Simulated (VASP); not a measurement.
# GePd (Pm-3m) in VASP: a series of runs

The runs below take GePd through single point, relaxation of cell and atoms, with PBE, revPBE.

All numbers are computed with VASP 6.6.1; they aren't measurements. Logs are shortened: lines on timing, memory, paths and dates and some standing lists are left out, and cuts for length are marked.

## Step 1: The cell of the first run

Symmetry: Pm-3m, No. 221, cubic system. Conventional cell: a = 3.172 Å, b = 3.172 Å, c = 3.172 Å, α = 90.00°, β = 90.00°, γ = 90.00°. Within 3.6 Å of Ge (site symmetry m-3m) lie 8 Pd at 2.75 Å and 6 Ge at 3.17 Å. Pd (site symmetry m-3m) has 8 Ge at 2.75 Å and 6 Pd at 3.17 Å within 3.6 Å.

## Step 2: Single point, PBE

Contents of INCAR:

```
SYSTEM = GePd
  PREC = Accurate
  ENCUT = 500
  EDIFF = 1E-6
  ISMEAR = -1
  SIGMA = 0.04
  LREAL = .False.
  LASPH = .True.
  NELM = 120
  ALGO = Normal
  ISIF = 2
  LWAVE = .False.
  LCHARG = .False.
  GGA = PE
  NBANDS = 19
  GGA_COMPAT = .False.
```

Contents of KPOINTS:

```
Automatic mesh
0
Gamma
  5 5 5
  0 0 0
```

Contents of POSCAR:

```
GePd
1.0
    3.1716700000      0.0000000000      0.0000000000
    0.0000000000      3.1716700000      0.0000000000
    0.0000000000      0.0000000000      3.1716700000
Ge Pd
1 1
Direct
    0.0000000000      0.0000000000      0.0000000000
    0.5000000000      0.5000000000      0.5000000000
```

Potentials or basis: VASP PAW PBE potentials, release 64 (Ge_d, Pd).

Launch:

```bash
> cat potpaw_PBE.64/Ge_d/POTCAR potpaw_PBE.64/Pd/POTCAR > POTCAR
> mpirun -np 1 vasp_std > vasp.out
```

OUTCAR:

```text
SYSTEM = GePd
   PREC = Accurate
   ENCUT = 500
   EDIFF = 1E-6
   ISMEAR = -1
   LREAL = .False.
   LASPH = .True.
   NELM = 120
   ISIF = 2
   GGA = PE

 ion  position               nearest neighbor table
   1  0.000  0.000  0.000-   2 2.75   2 2.75   2 2.75   2 2.75   2 2.75   2 2.75   2 2.75   2 2.75

   2  0.500  0.500  0.500-   1 2.75   1 2.75   1 2.75   1 2.75   1 2.75   1 2.75   1 2.75   1 2.75

  LATTYP: Found a simple cubic cell.
 ALAT       =     3.1716700000

  Lattice vectors:

 A1 = (   3.1716700000,   0.0000000000,   0.0000000000)
 A2 = (   0.0000000000,   3.1716700000,   0.0000000000)
 A3 = (   0.0000000000,   0.0000000000,   3.1716700000)

Analysis of symmetry for initial positions (statically):
=====================================================================
 Subroutine PRICEL returns:
 Original cell was already a primitive cell.

 Routine SETGRP: Setting up the symmetry group for a
 simple cubic supercell.

 Subroutine GETGRP returns: Found 48 space group operations
 (whereof 48 operations were pure point group operations)
 out of a pool of 48 trial point group operations.

The static configuration has the point symmetry O_h .

Analysis of symmetry for dynamics (positions and initial velocities):
=====================================================================
 Subroutine PRICEL returns:
 Original cell was already a primitive cell.

 Routine SETGRP: Setting up the symmetry group for a
 simple cubic supercell.

 Subroutine GETGRP returns: Found 48 space group operations
 (whereof 48 operations were pure point group operations)
 out of a pool of 48 trial point group operations.

The dynamic configuration has the point symmetry O_h .

 Subroutine INISYM returns: Found 48 space group operations
 (whereof 48 operations are pure point group operations),
 and found     1 'primitive' translations

----------------------------------------------------------------------------------------

                                     Primitive cell

  volume of cell :      31.9054

  direct lattice vectors                    reciprocal lattice vectors
     3.171670000  0.000000000  0.000000000     0.315291313  0.000000000  0.000000000
     0.000000000  3.171670000  0.000000000     0.000000000  0.315291313  0.000000000
     0.000000000  0.000000000  3.171670000     0.000000000  0.000000000  0.315291313

  length of vectors
     3.171670000  3.171670000  3.171670000     0.315291313  0.315291313  0.315291313

  position of ions in fractional coordinates (direct lattice)
     0.000000000  0.000000000  0.000000000
     0.500000000  0.500000000  0.500000000

  ion indices of the primitive-cell ions
   primitive index   ion index
                 1           1
                 2           2

----------------------------------------------------------------------------------------

 KPOINTS: Automatic mesh

Automatic generation of k-mesh.
 Grid dimensions read from file:
 generate k-points for:    5    5    5

 Generating k-lattice:

  Cartesian coordinates                     Fractional coordinates (reciprocal lattice)
     0.063058263  0.000000000  0.000000000     0.200000000  0.000000000  0.000000000
     0.000000000  0.063058263  0.000000000     0.000000000  0.200000000  0.000000000
     0.000000000  0.000000000  0.063058263     0.000000000  0.000000000  0.200000000

  Length of vectors
     0.063058263  0.063058263  0.063058263

  Shift w.r.t. Gamma in fractional coordinates (k-lattice)
     0.000000000  0.000000000  0.000000000

 Subroutine IBZKPT returns following result:
 ===========================================

 Found     10 irreducible k-points:

 Following reciprocal coordinates:
            Coordinates               Weight
  0.000000  0.000000  0.000000      1.000000
  0.200000  0.000000  0.000000      6.000000
  0.400000  0.000000  0.000000      6.000000
  0.200000  0.200000  0.000000     12.000000
  0.400000  0.200000  0.000000     24.000000
  0.400000  0.400000  0.000000     12.000000
  0.200000  0.200000  0.200000      8.000000
  0.400000  0.200000  0.200000     24.000000
  0.400000  0.400000  0.200000     24.000000
  0.400000  0.400000  0.400000      8.000000
   k-points           NKPTS =     10   k-points in BZ     NKDIM =     10   number of bands    NBANDS=     19
   number of dos      NEDOS =    301   number of ions     NIONS =      2
   total plane-waves  NPLWV =  13824
   dimension x,y,z NGX =    24 NGY =   24 NGZ =   24
   dimension x,y,z NGXF=    48 NGYF=   48 NGZF=   48
   ions per type =               1   1
   NGX,Y,Z   is equivalent  to a cutoff of  12.58, 12.58, 12.58 a.u.
   NGXF,Y,Z  is equivalent  to a cutoff of  25.16, 25.16, 25.16 a.u.
 SYSTEM =  GePd
   PREC   = accura    normal or accurate (medium, high low for compatibility)
   ISTART =      0    job   : 0-new  1-cont  2-samecut
   ICHARG =      2    charge: 1-file 2-atom 10-const
   ISPIN  =      1    spin polarized calculation?
   LNONCOLLINEAR =      F non collinear calculations
   LSORBIT =      F    spin-orbit coupling
   LASPH  =      T    aspherical Exc in radial PAW
   ENCUT  =  500.0 eV  36.75 Ry    6.06 a.u.   5.78  5.78  5.78*2*pi/ulx,y,z
   NELM   =    120;   NELMIN=  2; NELMDL= -5     # of ELM steps
   EDIFF  = 0.1E-05   stopping-criterion for ELM
   LREAL  =      F    real-space projection
   EDIFFG = 0.1E-04   stopping-criterion for IOM
   NSW    =      0    number of steps for IOM
   IBRION =     -1    ionic relax: 0-MD 1-quasi-New 2-CG
   NFREE  =      0    steps in history (QN), initial steepest desc. (CG)
   ISIF   =      2    stress and relaxation
   ISYM   =      2    0-nonsym 1-usesym 2-fastsym
   POTIM  = 0.5000    time-step for ionic-motion
   TEBEG  =    0.0;   TEEND  =   0.0 temperature during run
   PSTRESS=    0.0 pullay stress
   NELECT =      24.0000    total number of electrons
   NUPDOWN=      -1.0000    fix difference up-down
   EMIN   =  10.00;   EMAX   =-10.00  energy-range for DOS
   EFERMI =   0.00;   METHOD = LEGACY
   ISMEAR =    -1;   SIGMA  =   0.04  broadening in eV -4-tet -1-fermi 0-gaus
   EFERMI_NEDOS =   21; number of points for ismear=-14 and -15
   IALGO  =     38    algorithm
   IMIX   =      4    mixing-type and parameters
     AMIX     =   0.40;   BMIX     =  1.00
     AMIX_MAG =   1.60;   BMIX_MAG =  1.00
  volume/ion in A,a.u.               =      15.95       107.65
  Fermi-wavevector in a.u.,A,eV,Ry     =   1.488872  2.813559 30.160561  2.216739
  Thomas-Fermi vector in A             =   2.601852
   LORBIT       =      0    0 simple, 1 ext, 2 COOP (PROOUT), +10 PAW based schemes
   GGA     = PE    functional components
   LHFCALC =     F    Hartree Fock is set to
   AEXX    =    0.0000 exact exchange contribution
   IVDW    =     0    specifies the selected vdW correction
   LEPSILON=     F    determine dielectric tensor
   LRPA    =     F    only Hartree local field effects (RPA)
 non-spin polarized calculation
  energy-cutoff  :      500.00
  volume of cell :       31.91
 maximum number of plane-waves:       816
 NGX is ok and might be reduce to    24
   NGX = 11   NGY = 11   NGZ = 11

 number of electron      24.0000005 magnetization

 Free energy of the ion-electron system (eV)
  ---------------------------------------------------
  ext. energy  EPLUGINS =         0.00000000
  ---------------------------------------------------
  free energy    TOTEN  =       -10.27474121 eV

  energy without entropy =      -10.27021094  energy(sigma->0) =      -10.27247607

 E-fermi :   8.8438     XC(G=0): -12.4368

 val. band max:        8.8260739951   @ k =   0.2000   0.0000   0.0000
 cond. band min:       9.0723963453   @ k =   0.4000   0.4000   0.0000
 fundamental gap:      0.2463223502
 Fermi energy:         8.8438139646

 k-point     1 :       0.0000    0.0000    0.0000
  band No.  band energies     occupation
      1     -15.8144      2.00000
      2     -15.8144      2.00000
      3     -15.7634      2.00000
      4     -15.7634      2.00000
      5     -15.7634      2.00000
      6      -2.9990      2.00000
[... 11 lines left out ...]
     18      27.1604      0.00000
     19      27.1604      0.00000

 k-point     2 :       0.2000    0.0000    0.0000
  band No.  band energies     occupation
      1     -15.8129      2.00000
      2     -15.7957      2.00000
      3     -15.7684      2.00000
      4     -15.7684      2.00000
      5     -15.7624      2.00000
      6      -2.4144      2.00000
[... 11 lines left out ...]
     18      23.8687      0.00000
     19      23.8687      0.00000

 k-point     3 :       0.4000    0.0000    0.0000
  band No.  band energies     occupation
      1     -15.8106      2.00000
      2     -15.7764      2.00000
      3     -15.7764      2.00000
      4     -15.7654      2.00000
      5     -15.7609      2.00000
      6      -0.8898      2.00000
[... 11 lines left out ...]
     18      19.8960      0.00000
     19      21.0158      0.00000

 k-point     4 :       0.2000    0.2000    0.0000
  band No.  band energies     occupation
      1     -15.8033      2.00000
      2     -15.7854      2.00000
      3     -15.7746      2.00000
      4     -15.7691      2.00000
      5     -15.7669      2.00000
      6      -1.8726      2.00000
[... 11 lines left out ...]
     18      21.7458      0.00000
     19      23.2734      0.00000

 k-point     5 :       0.4000    0.2000    0.0000
  band No.  band energies     occupation
      1     -15.7988      2.00000
      2     -15.7848      2.00000
      3     -15.7771      2.00000
      4     -15.7674      2.00000
      5     -15.7578      2.00000
      6      -0.5334      2.00000
[... 11 lines left out ...]
     18      21.6907      0.00000
     19      22.5242      0.00000

 k-point     6 :       0.4000    0.4000    0.0000
  band No.  band energies     occupation
      1     -15.7982      2.00000
      2     -15.7875      2.00000
      3     -15.7784      2.00000
      4     -15.7777      2.00000
      5     -15.7377      2.00000
      6       0.1711      2.00000
[... 11 lines left out ...]
     18      22.6937      0.00000
     19      23.4210      0.00000

 k-point     7 :       0.2000    0.2000    0.2000
  band No.  band energies     occupation
      1     -15.7845      2.00000
      2     -15.7845      2.00000
      3     -15.7743      2.00000
      4     -15.7743      2.00000
      5     -15.7742      2.00000
      6      -1.3681      2.00000
[... 11 lines left out ...]
     18      21.9961      0.00000
     19      21.9961      0.00000

 k-point     8 :       0.4000    0.2000    0.2000
  band No.  band energies     occupation
      1     -15.7860      2.00000
      2     -15.7832      2.00000
      3     -15.7826      2.00000
      4     -15.7737      2.00000
      5     -15.7540      2.00000
      6      -0.1593      2.00000
[... 11 lines left out ...]
     18      22.3564      0.00000
     19      24.1023      0.00000

 k-point     9 :       0.4000    0.4000    0.2000
  band No.  band energies     occupation
      1     -15.7965      2.00000
      2     -15.7839      2.00000
      3     -15.7837      2.00000
      4     -15.7681      2.00000
      5     -15.7373      2.00000
      6       0.6302      2.00000
[... 11 lines left out ...]
     18      22.4805      0.00000
     19      24.8821      0.00000

 k-point    10 :       0.4000    0.4000    0.4000
  band No.  band energies     occupation
      1     -15.7946      2.00000
      2     -15.7928      2.00000
      3     -15.7928      2.00000
      4     -15.7366      2.00000
      5     -15.7366      2.00000
      6       1.7613      2.00000
[... 11 lines left out ...]
     18      18.7535      0.00000
     19      30.5703      0.00000

------------------------ aborting loop because EDIFF is reached ----------------------------------------

  FORCE on cell =-STRESS in cart. coord.  units (eV):
  Direction    XX          YY          ZZ          XY          YZ          ZX
  --------------------------------------------------------------------------------------
  -------------------------------------------------------------------------------------
  Total       -0.2885198     -0.2885198     -0.2885198     -0.0000000     -0.0000000     -0.0000000
  in kB      -14.4884611    -14.4884611    -14.4884611     -0.0000000     -0.0000000     -0.0000000
  external PRESSURE =     -14.4884611 kB  Pullay stress =       0.0000000 kB

 VOLUME and BASIS-vectors are now :
 -----------------------------------------------------------------------------
  energy-cutoff  :      500.00
  volume of cell :       31.91
      direct lattice vectors                 reciprocal lattice vectors
     3.171670000  0.000000000  0.000000000     0.315291313  0.000000000  0.000000000
     0.000000000  3.171670000  0.000000000     0.000000000  0.315291313  0.000000000
     0.000000000  0.000000000  3.171670000     0.000000000  0.000000000  0.315291313

 POSITION                                       TOTAL-FORCE (eV/Angst)
 -----------------------------------------------------------------------------------
      0.00000      0.00000      0.00000         0.000000      0.000000      0.000000
      1.58584      1.58584      1.58584         0.000000      0.000000      0.000000
 -----------------------------------------------------------------------------------
    total drift:                                0.000000      0.000000     -0.000000

  FREE ENERGIE OF THE ION-ELECTRON SYSTEM (eV)
  ---------------------------------------------------
  free  energy   TOTEN  =       -10.2747412060 eV

  energy  without entropy=      -10.2702109363  energy(sigma->0) =      -10.27247607
```

It took 5.9 s on 1 thread of Intel Xeon 8481C, shared host; peak memory 0.14 GiB.

What came out:

```yaml
Free_energy: -10.2747 eV
Pressure: -1.4 GPa
Band_gap_on_the_k_mesh: zero (bands 12 and 13 overlap by 2.70 eV)
```

Levels at points of the mesh, in eV from the Fermi level:
| k point | band 10 | band 11 | band 12 | band 13 | band 14 | band 15 |
| --- | --- | --- | --- | --- | --- | --- |
| (0.00, 0.00, 0.00) | -2.13 | -2.13 | 2.48 | 2.48 | 2.48 | 6.53 |

Caveat: the k points lie up to 0.40 Å⁻¹ apart, too coarse for converged energies and pressures of a metal.

## Step 3: Single point, revPBE

Contents of INCAR:

```
SYSTEM = GePd
ALGO = Normal
EDIFF = 1E-6
ENCUT = 500
GGA = RE
GGA_COMPAT = .False.
ISIF = 2
ISMEAR = -1
LASPH = .True.
LCHARG = .False.
LREAL = .False.
LWAVE = .False.
NBANDS = 19
NELM = 120
PREC = Accurate
SIGMA = 0.05
```

Contents of KPOINTS:

```
k-points
0
Gamma
  8 8 8
  0 0 0
```

POSCAR is that of step 2.

Potentials or basis: VASP PAW PBE potentials, release 64 (Ge_d, Pd).

Launch:

```bash
> cat potpaw_PBE.64/Ge_d/POTCAR potpaw_PBE.64/Pd/POTCAR > POTCAR
> mpirun -np 1 vasp_std > vasp.out
```

It took 15 s on 1 thread of Intel Xeon 8481C, shared host; peak memory 0.15 GiB.

It converged, with:

- Free energy: -9.4526 eV
- Pressure: 2.6 GPa
- Band gap on the k mesh: zero (bands 12 and 13 overlap by 3.95 eV)

Levels at points of the mesh, in eV from the Fermi level:
```csv
k point,band 8,band 9,band 10,band 11,band 12,band 13,band 14,band 15,band 16,band 17
"(0.00, 0.00, 0.00)",-4.26,-2.36,-2.36,-2.36,2.30,2.30,2.30,6.40,9.34,9.34
"(0.50, 0.00, 0.00)",-3.93,-3.54,-3.54,-2.29,-1.15,6.36,6.36,8.02,8.57,9.97
"(0.50, 0.50, 0.00)",-3.59,-3.59,-2.99,-2.99,-1.62,-0.48,2.30,5.49,11.85,11.85
"(0.50, 0.50, 0.50)",-5.68,-5.05,-1.57,-1.57,3.07,3.07,3.07,3.20,3.20,3.20
```

Caveat: the PAW data sets were made with another functional, which shifts forces and pressure a little.

## Step 4: Relaxation of cell and atoms, PBE

Contents of INCAR:

```
  ALGO = Normal
  EDIFF = 1E-7
  EDIFFG = -0.01
  ENCUT = 500
  GGA = PE
  GGA_COMPAT = F
  IBRION = 2
  ISIF = 3
  ISMEAR = -1
  LASPH = T
  LCHARG = F
  LREAL = F
  LWAVE = F
  NELM = 120
  NELMIN = 4
  NSW = 60
  PREC = Accurate
  SIGMA = 0.05
```

Contents of KPOINTS:

```
k-points
0
Gamma
  8 8 8
```

POSCAR is that of step 3.

Launch:

```bash
> cat potpaw_PBE.64/Ge_d/POTCAR potpaw_PBE.64/Pd/POTCAR > POTCAR
> mpirun -np 1 vasp_std > vasp.out
```

Run time: 22 s. Hardware: 1 thread of Intel Xeon 8481C, shared host; peak memory 0.15 GiB.

It converged, with:

```
Free energy                           : -10.2422 eV
Relaxed volume                        : 16.00 Å³/atom
Relaxed cell                          : a = 3.175 Å, b = 3.175 Å, c = 3.175 Å, α = 90.00°, β = 90.00°, γ = 90.00°
Space group after relaxing (to 0.1 Å) : Pm-3m (No. 221)
Energy gained by relaxing             : 0.1 meV/atom
Ionic steps                           : 3
Pressure after relaxing               : 0.0 GPa
Band gap on the k mesh                : zero (bands 12 and 13 overlap by 3.98 eV)
```

The path:
| step | energy change (eV) | largest force (eV/Å) | pressure (GPa) | volume (Å³) |
| --- | --- | --- | --- | --- |
| 1 | 0.0000 | 0.0000 | 0.33 | 31.91 |
| 2 | -0.0001 | 0.0000 | -0.25 | 32.06 |
| 3 | -0.0001 | 0.0000 | 0.00 | 32.00 |

Final structure:
```cif
data_structure
_symmetry_space_group_name_H-M 'P 1'
_symmetry_Int_Tables_number 1
_cell_length_a 3.1748
_cell_length_b 3.1748
_cell_length_c 3.1748
_cell_angle_alpha 90.000
_cell_angle_beta 90.000
_cell_angle_gamma 90.000
_cell_volume 32.00
loop_
_atom_site_label
_atom_site_type_symbol
_atom_site_fract_x
_atom_site_fract_y
_atom_site_fract_z
_atom_site_occupancy
Ge1 Ge 0.00000 0.00000 0.00000 1
Pd1 Pd 0.50000 0.50000 0.50000 1
```

Levels at points of the mesh, in eV from the Fermi level:
```csv
k point,band 10,band 11,band 12,band 13,band 14,band 15
"(0.00, 0.00, 0.00)",-2.33,-2.33,2.29,2.29,2.29,6.31
"(0.50, 0.00, 0.00)",-3.52,-2.27,-1.13,6.33,6.33,8.08
"(0.50, 0.50, 0.00)",-2.96,-2.96,-1.59,-0.49,2.30,5.46
"(0.50, 0.50, 0.50)",-1.55,-1.55,3.08,3.08,3.08,3.21
```

## Step 5: Overview

```csv
task,level,cell,k mesh,smearing,gap on the mesh (eV),pressure (GPa)
single point,PBE,as given,5 × 5 × 5,fermi-dirac 0.04 eV,none,-1.4
single point,revPBE,as given,8 × 8 × 8,fermi-dirac 0.05 eV,none,2.6
relaxation of cell and atoms,PBE,relaxed,8 × 8 × 8,fermi-dirac 0.05 eV,none,0.0
```

Alike in all rows: potentials or basis VASP PAW PBE potentials, release 64 (Ge_d, Pd); no spin polarisation; cutoff (eV) 500.

Caveats: some runs use coarse meshes; the PAW data sets were made with another functional, which shifts forces and pressure a little (at least some runs).

Absolute energies hang on the potentials; compare differences alone.

The gap in the log of VASP goes by the Fermi energy; the results here count the filled bands.